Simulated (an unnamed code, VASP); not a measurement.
# HfTeS in two plane-wave programs, part 2 of 2

One calculation is typed for both programs; each brings its own data sets. How far apart do they land? Of the first pair: The structure shown is the start of the unnamed-code relaxation below; VASP solves that cell, so the two are compared at the walk's first step.

VASP 6.6.1 and the unnamed code.

So far. Step 4 (Side by side): The forces differ by 15 meV/Å r.m.s., which is 16.8 % of the r.m.s. force of 0.089 eV/Å (both taken over all components). Where the cell holds vacuum, a pressure given here is an average over it and none of the material. Step 6 (unnamed code: relaxation, PBEsol): This is the run of step 2 again, met here at its other cell.

**7. VASP: single point, PBEsol, relaxed atoms in a fixed cell, pair 2**

Level of this step: PBEsol; plane waves and PAW (Hf_pv, S, Te) (VASP).

The same cell, functional, mesh and smearing now go to VASP, with its own data sets.

Input file INCAR:

```
SYSTEM = HfTeS
PREC = Accurate
ENCUT = 400
EDIFF = 1E-06
NELM = 120
ISMEAR = 1
SIGMA = 0.2
LREAL = .FALSE.
ALGO = Normal
GGA = PS
NBANDS = 17
LASPH = .TRUE.
LORBIT = 11
LWAVE = .FALSE.
LCHARG = .FALSE.
ISIF = 2
LDIPOL = .TRUE.
IDIPOL = 3
DIPOL = 0.5 0.5 0.332
LVHAR = .TRUE.
GGA_COMPAT = .FALSE.
EFERMI = MIDGAP
NELMDL = -8
KPAR = 2
```

Input file POSCAR:

```
HfTeS
1.0
    3.9211174856      0.0000000000      0.0000000000
   -1.9605587428      3.3957873538      0.0000000000
    0.0000000000      0.0000000000     30.0000000000
Hf S Te
1 1 1
Direct
    0.0000000000      0.0000000000      0.3391785940
    0.3333333333      0.6666666667      0.3790537534
    0.6666666667      0.3333333333      0.2784343191
```

Input file KPOINTS:

```
Automatic mesh
0
Gamma
15 15 1
0 0 0
```

PAW data sets: Hf_pv, S and Te (PBE family, release 64).

The run is started by

```sh
$ mpirun -np 2 vasp_std
```

Numbers of over 12 decimals in the logs are rounded to 6 here.

What it wrote:

```text
[banner, memory and clock lines left out]
running    2 mpi-ranks, on    1 nodes
[...]
[... a notice as in an earlier step ...]

 LDA part: xc-table for (Slater+PW92), standard interpolation
 POSCAR, INCAR and KPOINTS ok, starting setup
[...]
entering main loop
       N       E                     dE             d eps       ncg     rms          rms(c)
DAV:   1     0.945350047198E+02    0.94535E+02   -0.78535E+03  1142   0.723E+02
DAV:   2    -0.107829512449E+02   -0.10532E+03   -0.10262E+03  1247   0.148E+02
DAV:   3    -0.230590924430E+02   -0.12276E+02   -0.12227E+02  1309   0.509E+01
DAV:   4    -0.233238685713E+02   -0.26478E+00   -0.26438E+00  1426   0.899E+00
[...]
DAV:  25    -0.218060048220E+02   -0.55460E-05   -0.15624E-07   947   0.105E-03    0.935E-04
DAV:  26    -0.218060063193E+02   -0.14973E-05   -0.19627E-08   921   0.424E-04    0.393E-04
DAV:  27    -0.218060070837E+02   -0.76435E-06   -0.58652E-09   830   0.221E-04
   1 F= -.21806007E+02 E0= -.21807552E+02  d E =0.463575E-02
```

From OUTCAR (step 7):

```text
  Total       -2.7142404     -2.7142404     -0.0968844     -0.0000000      0.0000000     -0.0000000
  in kB      -10.8864755    -10.8864755     -0.3885912     -0.0000000      0.0000000     -0.0000000
  external PRESSURE =      -7.3871807 kB  Pullay stress =       0.0000000 kB

 POSITION                                       TOTAL-FORCE (eV/Angst)
 -----------------------------------------------------------------------------------
      0.00000      0.00000     10.17536        -0.000000      0.000000      0.017618
     -0.00000      2.26386     11.37161        -0.000000      0.000000     -0.035867
      1.96056      1.13193      8.35303         0.000000     -0.000000      0.018249
 -----------------------------------------------------------------------------------
    total drift:                               -0.000000      0.000000     -0.000064

  FREE ENERGIE OF THE ION-ELECTRON SYSTEM (eV)
  ---------------------------------------------------
  free  energy   TOTEN  =       -21.8060070837 eV

  energy  without entropy=      -21.8106428309  energy(sigma->0) =      -21.80755233

[... 2 parts as in an earlier step ...]

[... 1 further part left out ...]
[key lines of the parts left out:]
E-fermi :  -2.7105
```

The run ends at a pressure of -0.74 GPa, with forces up to 0.036 eV/Å.

**8. Comparison**

What differs besides the data sets and the points named for the pairs above, as far as they apply: the data sets hold 48 valence electrons in the unnamed code (on its PAW soft_1 files) and 22 in VASP. Total energies have different zeros and are not compared.

The largest component of a force difference here is 36 meV/Å. Where the cell holds vacuum, a pressure given here is an average over it and none of the material.

**9. The unnamed code: relaxation, PBEsol**

The two programs are compared at the cell with which this relaxation starts, whose forces are those of its first step.

The structure compared here is the start of the unnamed-code relaxation; VASP solves that cell, so the two are compared at the walk's first step.

Input file input.yaml:

```yaml
crystal:
  lattice:
    - [3.7343976054, 0.0, 0.0]
    - [-1.8671988027, 3.1370606983, 0.0]
    - [0.0, 0.0, 30.0]
  atoms:
    - { symbol: Hf, position: [-0.0005065336, -0.0010130673, 0.3388914111] }
    - { symbol: S, position: [0.3354866643, 0.6709733285, 0.3829138481] }
    - { symbol: Te, position: [0.6650198694, 0.3300397388, 0.2748614073] }
  periodic: [true, true, false]
kpoints:
  mp_grid: { grid: [15, 15, 1] }
hamiltonian:
  xc: pbesol
  pseudopotentials: { kind: paw, paw: { folder: soft_1 }, xc_functional: pbe }
scf:
  occupations: { method: methfessel_paxton, width: 0.2 }
output:
  forces: true
  stress: true
  eigenvalues: true
relax:
  adjacent_minimum: "off"
  f_tol: 0.001
  max_steps: 60
```

The run is started by

```sh
$ dft run input.yaml --threads 8 --pin off --max-ram 16384MiB --backend cpu --events-out ev --progress --plain --runs-dir out
```

What it wrote:

```text
[...]
Crystal: 3 atoms, lattice volume = 351.451 Å³
Basis set: ecut = 420 eV, 6849 PW (Γ), exchange–correlation on 50×50×432 points (8 copies of the dense FFT grid, shifted against one another)
Bands: 29, of which v1, the nominal top of the filled ones, is band 24 counted from 1 (23 counted from 0)
Symmetry: 2 space group operations
[...]
--- Relaxed structure (5 steps of the walk, 4 accepted, 0 SCFs on fresh bases) ---
  F+E_penalty+E_count = -23388.78616722 eV   max|allowed force component| = 7.085e-4 eV/Å
  cell:  # Å, volume = 351.4510 Å³
    - [3.7343976054, 0.0, 0.0]
    - [-1.8671988027, 3.1370606983, 0.0]
    - [0.0, 0.0, 30.0]
  atoms:
    - { symbol: Hf, position: [-0.00082715, -0.0016543, 0.338882] }
    - { symbol: S, position: [0.336691, 0.673383, 0.383233] }
    - { symbol: Te, position: [0.664136, 0.328272, 0.274552] }
[key lines of the parts left out:]
SCF converged after 5 iterations
Free energy (F): -23388.786167 eV
Fermi energy:    -4.717486 eV
P = ½ c Tr σ = 1.0838 N/m
```

It took 52 s on 8 threads of Arm Neoverse V1, shared host; peak memory 1.2 GiB.

**10. VASP: single point, PBEsol, start cell, pair 3**

The same cell, functional, mesh and smearing now go to VASP, with its own data sets.

INCAR: that of step 7 with these lines changed.

```diff
@@ -21,3 +21,2 @@
 GGA_COMPAT = .FALSE.
-EFERMI = MIDGAP
 NELMDL = -8
```

Input file POSCAR:

```
HfTeS
1.0
    3.7343976054      0.0000000000      0.0000000000
   -1.8671988027      3.1370606983      0.0000000000
    0.0000000000      0.0000000000     30.0000000000
Hf S Te
1 1 1
Direct
    0.9994934749      0.9989869498      0.3388914000
    0.3354866549      0.6709733099      0.3829138333
    0.6650199182      0.3300398365      0.2748614000
```

KPOINTS is that of step 7.

The run is started by

```sh
$ mpirun -np 2 vasp_std
```

What it wrote:

```text
[... set-up lines as in an earlier step ...]
 entering main loop
       N       E                     dE             d eps       ncg     rms          rms(c)
DAV:   1     0.974913579877E+02    0.97491E+02   -0.81250E+03  2712   0.738E+02
DAV:   2    -0.116808497625E+02   -0.10917E+03   -0.10696E+03  2921   0.154E+02
DAV:   3    -0.228570848328E+02   -0.11176E+02   -0.11104E+02  3152   0.505E+01
DAV:   4    -0.230877971297E+02   -0.23071E+00   -0.23044E+00  3540   0.859E+00
[...]
DAV:  26    -0.219163480050E+02   -0.37656E-05   -0.87374E-08  2210   0.759E-04    0.665E-04
DAV:  27    -0.219163493847E+02   -0.13797E-05   -0.20809E-08  2413   0.422E-04    0.235E-04
DAV:  28    -0.219163498888E+02   -0.50410E-06   -0.26211E-09  2102   0.201E-04
   1 F= -.21916350E+02 E0= -.21916929E+02  d E =0.173880E-02
```

OUTCAR, selected parts (step 10):

```text
  Total        0.2962043      1.4567565      0.2424246      0.0000000      0.1342171      0.0000000
  in kB        1.3503214      6.6409898      1.1051532      0.0000000      0.6118623      0.0000000
  external PRESSURE =       3.0321548 kB  Pullay stress =       0.0000000 kB

 POSITION                                       TOTAL-FORCE (eV/Angst)
 -----------------------------------------------------------------------------------
      1.86720      3.13388     10.16674        -0.000000     -0.037510      0.019136
     -0.00000      2.10488     11.48741         0.000000      0.063678      0.070175
      1.86720      1.03535      8.24584         0.000000     -0.026168     -0.089312
 -----------------------------------------------------------------------------------
    total drift:                               -0.000000     -0.000325      0.000437

  FREE ENERGIE OF THE ION-ELECTRON SYSTEM (eV)
  ---------------------------------------------------
  free  energy   TOTEN  =       -21.9163498888 eV

  energy  without entropy=      -21.9180886880  energy(sigma->0) =      -21.91692949

[... 3 further parts left out ...]
[key lines of the parts left out:]
E-fermi :  -2.5335
```

The run ends at a pressure of 0.30 GPa, with forces up to 0.095 eV/Å.

**11. Differences**

What differs besides the data sets and the points named for the pairs above, as far as they apply: the data sets hold 48 valence electrons in the unnamed code (on its PAW soft_1 files) and 22 in VASP. Total energies have different zeros and are not compared.

Forces (eV/Å; atoms numbered as in POSCAR):

```
atom        unnamed x, y, z           VASP x, y, z
 Hf1  0.000, -0.039, -0.007   0.000, -0.038, 0.019
  S2    0.000, 0.065, 0.104    0.000, 0.064, 0.070
 Te3  0.000, -0.026, -0.097  0.000, -0.026, -0.089
```

The forces differ by 15 meV/Å r.m.s., which is 31.5 % of the r.m.s. force of 0.046 eV/Å (both taken over all components). Where the cell holds vacuum, a pressure given here is an average over it and none of the material.

**12. Summary of results**

| Item | Value |
| --- | --- |
| r.m.s. force difference (single point, PBEsol, start cell, pair 1) | 15 meV/Å |
| r.m.s. force difference (single point, PBEsol, relaxed atoms in a fixed cell, pair 2) | 15 meV/Å |
| r.m.s. force difference (single point, PBEsol, start cell, pair 3) | 15 meV/Å |

The r.m.s. force difference is 15 meV/Å (single point, PBEsol, start cell, pair 1), beyond the 12 meV/Å picked in this series as the mark of a large difference. The data sets hold unlike numbers of valence electrons (48 in the unnamed code and 22 in VASP), so part of the differences may come from the potentials. For single point, PBEsol, start cell, pair 1, no further run moves any of the tabulated differences by more than a quarter of its size. What causes the difference of the single point, PBEsol, relaxed atoms in a fixed cell, pair 2 pair stays open here. What causes the difference of the single point, PBEsol, start cell, pair 3 pair stays open here. 7 further pairs of this series are not shown here. How closely two codes agree says nothing of how well the functional describes the real material.

[Lines on the potential files, build, host, timing and source positions are cut from VASP's logs without a mark.]

[Logs are printed without paths, hosts, clocks, repeated set-up lines and the standing remarks that a program may print on its own settings, such as how far it seeks lower states.]

[Hosts, paths, dates, database ids (printed as entryN), source tags and the programs' standing remarks are cut or masked in the printed files.]

[VASP runs that did not converge can be left out without a line of their own.]
